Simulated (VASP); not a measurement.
Method: RPBE GGA, VASP's PBE PAW potentials (set 64) (plane waves; VASP).

The input files of a VASP run:

**INCAR**
```
! general
SYSTEM  = GaP
PREC    = Accurate
ENCUT   = 520   ! plane-wave cut-off (eV)
LREAL   = F
LASPH   = T   ! aspherical one-centre terms
ICHARG  = 11

! electronic loop
EDIFF   = 1E-7
NELM    = 100
ALGO    = Normal   ! blocked Davidson
LMAXMIX = 4   ! l cut-off of mixed one-centre charges

! smearing
ISMEAR  = 0
SIGMA   = 0.05

! functional
GGA     = RP   ! RPBE

! output
LWAVE   = F
LCHARG  = F
LORBIT  = 11
```

**POSCAR**
```
GaP
1.0
  0.0000000000   2.7766892109   2.7766892109
  2.7766892109   0.0000000000   2.7766892109
  2.7766892109   2.7766892109   0.0000000000
Ga P
1 1
Cartesian
  0.0000000000   0.0000000000   0.0000000000
  1.3883446054   1.3883446054   1.3883446054
```

### KPOINTS
```
k-points along high-symmetry lines
15
Line-mode
Reciprocal
  0.000000   0.000000   0.000000 ! GAMMA
 -0.500000  -0.500000   0.000000 ! X

 -0.500000  -0.500000   0.000000 ! X
 -0.375000  -0.375000   0.250000 ! U

 -0.375000  -0.000000   0.375000 ! K
  0.000000   0.000000   0.000000 ! GAMMA

  0.000000   0.000000   0.000000 ! GAMMA
 -0.000000   0.000000   0.500000 ! L

 -0.000000   0.000000   0.500000 ! L
 -0.500000  -0.250000   0.250000 ! W

 -0.500000  -0.250000   0.250000 ! W
 -0.500000  -0.500000   0.000000 ! X
```

POTCAR, in this order: Ga_d P (PBE.64 set). Program: vasp_std. Read from the step before: CHGCAR.

The resulting files:

**OSZICAR**
```
       N       E                     dE             d eps       ncg     rms          rms(c)
DAV:   1     0.810437472861E+02    0.81044E+02   -0.94443E+03  2372   0.197E+03
DAV:   2    -0.740129495654E+00   -0.81784E+02   -0.78505E+02  2545   0.330E+02
DAV:   3    -0.694913757277E+01   -0.62090E+01   -0.61162E+01  2960   0.739E+01
DAV:   4    -0.706236818605E+01   -0.11323E+00   -0.11313E+00  2905   0.108E+01
DAV:   5    -0.706505664340E+01   -0.26885E-02   -0.26882E-02  2954   0.136E+00
DAV:   6    -0.706519468558E+01   -0.13804E-03   -0.13804E-03  3401   0.274E-01
DAV:   7    -0.706519613493E+01   -0.14494E-05   -0.14494E-05  2982   0.240E-02
DAV:   8    -0.706519616167E+01   -0.26741E-07   -0.26757E-07  2495   0.344E-03
   1 F= -.70651962E+01 E0= -.70651962E+01  d E =-.139558E-13
```

**OUTCAR**
```
 val. band max:        4.1896987244   @ k =   0.0000   0.0000   0.0000

 cond. band min:       5.6882509757   @ k =   0.0000   0.0000   0.0000



 k-point     1 :       0.0000    0.0000    0.0000
  band No.  band energies     occupation
      1     -10.2685      2.00000
      2     -10.2685      2.00000
      3     -10.2685      2.00000
      4     -10.1850      2.00000
      5     -10.1850      2.00000
      6      -7.8632      2.00000
      7       4.1897      2.00000
      8       4.1897      2.00000
      9       4.1897      2.00000
     10       5.6883      0.00000
     11       8.1197      0.00000
     12       8.1197      0.00000
     13       8.1197      0.00000

 k-point     2 :      -0.0357   -0.0357    0.0000
  band No.  band energies     occupation
      1     -10.2701      2.00000
      2     -10.2679      2.00000
      3     -10.2679      2.00000
      4     -10.1853      2.00000
      5     -10.1848      2.00000
      6      -7.8426      2.00000
      7       3.9607      2.00000
      8       4.1307      2.00000
      9       4.1307      2.00000
     10       5.9086      0.00000
     11       8.0630      0.00000
     12       8.2023      0.00000
     13       8.2023      0.00000

 k-point     3 :      -0.0714   -0.0714    0.0000
  band No.  band energies     occupation
      1     -10.2746      2.00000
      2     -10.2660      2.00000
      3     -10.2660      2.00000
      4     -10.1860      2.00000
      5     -10.1841      2.00000
      6      -7.7811      2.00000
      7       3.4762      2.00000
      8       3.9685      2.00000
      9       3.9685      2.00000
     10       6.3576      0.00000
     11       7.9140      0.00000
     12       8.4354      0.00000
     13       8.4354      0.00000

 k-point     4 :      -0.1071   -0.1071    0.0000
  band No.  band energies     occupation
      1     -10.2817      2.00000
      2     -10.2629      2.00000
      3     -10.2629      2.00000
      4     -10.1873      2.00000
...
```

The density is held fixed in this step, so its total energy and stress have no physical meaning.

The compound is GaP in the zinc blende structure. It was relaxed first, which changed the volume by +6 %.
